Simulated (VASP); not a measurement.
Input for VASP

POSCAR:
```
SmMg3
1
    0.0000000000     3.6749600000     3.6749600000
    3.6749600000     0.0000000000     3.6749600000
    3.6749600000     3.6749600000     0.0000000000
Sm Mg
1 3
Direct
  0.0000000000   0.0000000000   0.0000000000
  0.5000000000   0.5000000000   0.5000000000
  0.7500000000   0.7500000000   0.7500000000
  0.2500000000   0.2500000000   0.2500000000
```

**KPOINTS**
```
Automatic mesh
0
Gamma
6 6 6
0 0 0
```

**INCAR**
```
SYSTEM = SmMg3
PREC = Accurate
ENCUT = 400
EDIFF = 1E-6
NELM = 60
ALGO = VeryFast
LREAL = .FALSE.
LASPH = .TRUE.
ISMEAR = 1
SIGMA = 0.1
GGA = PE
LMAXMIX = 6
LWAVE = .FALSE.
LCHARG = .FALSE.
ISIF = 2
NELMDL = -1
```

POTCAR, in this order: Sm_3 Mg (PBE.64 set). Program: vasp_std.

The run wrote:

### standard output
```
...
RMM:  21     0.373486941687E+03   -0.37046E+00   -0.24839E+00   751   0.285E+01    0.105E+01
RMM:  22     0.373150436966E+03   -0.33650E+00   -0.37605E+00   739   0.273E+01    0.105E+01
RMM:  23     0.372807375615E+03   -0.34306E+00   -0.23253E+00   748   0.261E+01    0.110E+01
RMM:  24     0.372408814608E+03   -0.39856E+00   -0.33449E+00   751   0.251E+01    0.115E+01
RMM:  25     0.372086410637E+03   -0.32240E+00   -0.26519E+00   751   0.241E+01    0.119E+01
RMM:  26     0.371805371768E+03   -0.28104E+00   -0.29129E+00   750   0.233E+01    0.120E+01
RMM:  27     0.371660555811E+03   -0.14482E+00   -0.17929E+00   736   0.226E+01    0.121E+01
RMM:  28     0.371473345616E+03   -0.18721E+00   -0.18757E+00   739   0.219E+01    0.122E+01
RMM:  29     0.371469981821E+03   -0.33638E-02   -0.13548E+00   736   0.214E+01    0.118E+01
RMM:  30     0.371292449023E+03   -0.17753E+00   -0.16105E+00   747   0.207E+01    0.119E+01
RMM:  31     0.371248219054E+03   -0.44230E-01   -0.14147E+00   748   0.203E+01    0.115E+01
RMM:  32     0.371235016283E+03   -0.13203E-01   -0.20422E+00   736   0.201E+01    0.107E+01
RMM:  33     0.371248067005E+03    0.13051E-01   -0.16041E+00   738   0.199E+01    0.973E+00
RMM:  34     0.371223721718E+03   -0.24345E-01   -0.72697E-01   748   0.193E+01    0.939E+00
RMM:  35     0.371197171355E+03   -0.26550E-01   -0.65422E-01   751   0.189E+01    0.908E+00
RMM:  36     0.371187647687E+03   -0.95237E-02   -0.93774E-02   753   0.183E+01    0.905E+00
RMM:  37     0.371175283516E+03   -0.12364E-01   -0.31162E-01   747   0.180E+01    0.885E+00
RMM:  38     0.371180978446E+03    0.56949E-02    0.36052E-02   739   0.175E+01    0.879E+00
RMM:  39     0.371183713639E+03    0.27352E-02   -0.16279E-01   742   0.172E+01    0.855E+00
RMM:  40     0.371198016560E+03    0.14303E-01    0.11915E-01   741   0.168E+01    0.840E+00
RMM:  41     0.371201740913E+03    0.37244E-02    0.32708E-02   740   0.166E+01    0.820E+00
RMM:  42     0.371200736144E+03   -0.10048E-02    0.61842E-02   736   0.162E+01    0.810E+00
RMM:  43     0.371199708383E+03   -0.10278E-02   -0.87777E-02   736   0.160E+01    0.797E+00
RMM:  44     0.371184630637E+03   -0.15078E-01   -0.33110E-01   736   0.157E+01    0.768E+00
RMM:  45     0.371161724038E+03   -0.22907E-01   -0.69250E-01   732   0.157E+01    0.725E+00
RMM:  46     0.371129041815E+03   -0.32682E-01   -0.55390E-01   736   0.154E+01    0.719E+00
RMM:  47     0.370920482631E+03   -0.20856E+00   -0.28088E+00   736   0.165E+01    0.578E+00
RMM:  48     0.370907906584E+03   -0.12576E-01   -0.93916E-02   738   0.154E+01    0.575E+00
RMM:  49     0.370868076621E+03   -0.39830E-01   -0.37892E-01   739   0.149E+01    0.567E+00
RMM:  50     0.370857031623E+03   -0.11045E-01   -0.10284E-01   753   0.145E+01    0.563E+00
RMM:  51     0.370829314737E+03   -0.27717E-01   -0.27110E-01   724   0.143E+01    0.562E+00
RMM:  52     0.370343698048E+03   -0.48562E+00   -0.36648E+00   739   0.166E+01    0.362E+00
RMM:  53     0.370363348280E+03    0.19650E-01    0.16135E-01   737   0.148E+01    0.388E+00
RMM:  54     0.370481646070E+03    0.11830E+00    0.49137E-01   734   0.140E+01    0.378E+00
RMM:  55     0.370528982224E+03    0.47336E-01    0.18111E-01   735   0.136E+01    0.356E+00
RMM:  56     0.370585993519E+03    0.57011E-01    0.24909E-01   736   0.133E+01    0.338E+00
RMM:  57     0.370536901385E+03   -0.49092E-01   -0.25113E-01   753   0.130E+01    0.293E+00
RMM:  58     0.370527834406E+03   -0.90670E-02   -0.57402E-02   739   0.127E+01    0.300E+00
RMM:  59     0.370507571547E+03   -0.20263E-01   -0.20270E-01   748   0.125E+01    0.298E+00
RMM:  60     0.370455740124E+03   -0.51831E-01   -0.32989E-01   733   0.124E+01

 -----------------------------------------------------------------------------
|                                                                             |
|           W    W    AA    RRRRR   N    N  II  N    N   GGGG   !!!           |
|           W    W   A  A   R    R  NN   N  II  NN   N  G    G  !!!           |
|           W    W  A    A  R    R  N N  N  II  N N  N  G       !!!           |
|           W WW W  AAAAAA  RRRRR   N  N N  II  N  N N  G  GGG   !            |
|           WW  WW  A    A  R   R   N   NN  II  N   NN  G    G                |
|           W    W  A    A  R    R  N    N  II  N    N   GGGG   !!!           |
|                                                                             |
|     The electronic self-consistency was not achieved in the given           |
|     number of steps (NELM). The forces and other quantities evaluated       |
|     might not be reliable so examine the results carefully. If you find     |
|     spurious results, we suggest increasing NELM, if you were close to      |
|     convergence or switching to a different ALGO or adjusting the           |
|     density mixing parameters otherwise.                                    |
|                                                                             |
 -----------------------------------------------------------------------------

   1 F= 0.37045574E+03 E0= 0.37045539E+03  d E =0.105257E-02
```

### OUTCAR
```
------------------------ aborting loop EDIFF was not reached (unconverged)  ----------------------------
  FORCE on cell =-STRESS in cart. coord.  units (eV):
  Direction    XX          YY          ZZ          XY          YZ          ZX
  --------------------------------------------------------------------------------------
  Total       87.7167115     87.7167115     87.7167115      0.0000000      0.0000000     -0.0000000
  in kB     1415.8103384   1415.8103384   1415.8103384      0.0000000      0.0000000     -0.0000000
  external PRESSURE =    1415.8103384 kB  Pullay stress =       0.0000000 kB
  volume of cell :       99.26
      direct lattice vectors                 reciprocal lattice vectors
     0.000000000  3.674960000  3.674960000    -0.136055903  0.136055903  0.136055903
     3.674960000  0.000000000  3.674960000     0.136055903 -0.136055903  0.136055903
     3.674960000  3.674960000  0.000000000     0.136055903  0.136055903 -0.136055903
 POSITION                                       TOTAL-FORCE (eV/Angst)
 -----------------------------------------------------------------------------------
      0.00000      0.00000      0.00000        -0.000000     -0.000000     -0.000000
      3.67496      3.67496      3.67496        -0.000000     -0.000000     -0.000000
      5.51244      5.51244      5.51244         0.000000      0.000000     -0.000000
      1.83748      1.83748      1.83748        -0.000000     -0.000000      0.000000
 -----------------------------------------------------------------------------------
    total drift:                               -0.000000     -0.000000     -0.000000
  FREE ENERGIE OF THE ION-ELECTRON SYSTEM (eV)
  ---------------------------------------------------
  free  energy   TOTEN  =       370.4557401245 eV

  energy  without entropy=      370.4546875524  energy(sigma->0) =      370.45538927
```
(Selected blocks of OUTCAR.)

Problem. Read input and log: which fault does this run have?
(A) fractional coordinates stand under the word Cartesian
(B) ALGO = VeryFast starts from random orbitals with almost no delay (NELMDL = -1)
(C) LEPSILON was set with a meta-GGA
(D) ISPIN is misspelt, so the run is not spin-polarised

Solution. B, ALGO = VeryFast starts from random orbitals with almost no delay (NELMDL = -1). The run did not converge; its last values are not results. Against the sound run, the energy per atom (σ→0) increases by 95.015 eV/atom; the pressure goes up by 141.32 GPa.

To mend it, set ALGO = Normal, remove NELMDL.

The mended run (PBE GGA, plane waves, VASP's PBE PAW potentials (set 64)) converges, and its OSZICAR ends with
```
   1 F= -.96040814E+01 E0= -.96028772E+01  d E =-.361277E-02
```

The structure comes from a computed database's SmMg3 entry (Fm-3m); how it stands against other phases isn't given here. The cell was not relaxed at this level. The electron count is odd and the run is not spin-polarised, which forces a metal. The 4f electrons are frozen in the core of the lanthanide potential, so 4f levels, which can set the real gap, and their magnetism are missing.
